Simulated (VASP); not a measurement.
A convergence study with VASP on NbC (rock salt): one setting is varied, all else stays as given below, so the limit is that of these other settings.

```
CELL_PARAMETERS angstrom
      0.00000     2.23500     2.23500
      2.23500     0.00000     2.23500
      2.23500     2.23500     0.00000
ATOMIC_POSITIONS crystal
  Nb 0.00000 0.00000 0.00000
  C  0.50000 0.50000 0.50000
```

Method: PBE GGA, VASP's PBE PAW potentials (set 64) (plane waves; VASP). The tightest run used: 700 eV cut-off, 24×24×24 Γ-centred mesh, first-order Methfessel-Paxton smearing of 0.10 eV, potentials Nb_sv C.

```tsv
setting	E (eV/atom)	pressure (GPa)	irreducible k-points
2×2×2 mesh	-9.5113	14.33	3
3×3×3 mesh	-10.0267	6.62	4
4×4×4 mesh	-10.1871	4.10	8
5×5×5 mesh	-10.2799	2.37	10
6×6×6 mesh	-10.2824	2.12	16
```

These are the cheaper rows. Estimate the results at 24×24×24 mesh, and how far the last row shown lies from them.

| quantity | tightest run | last row shown is off by |
|---|---|---|
| E (eV/atom) | -10.2737 | -0.0086 |
| pressure (GPa) | 2.43 | -0.31 |

VASP warned of too few bands at 2×2×2 mesh; 3×3×3 mesh; 8×8×8 mesh.

The compound is NbC in the rock salt structure. The cell was not relaxed at this level. The electron count is odd and the run is not spin-polarised, which forces a metal.
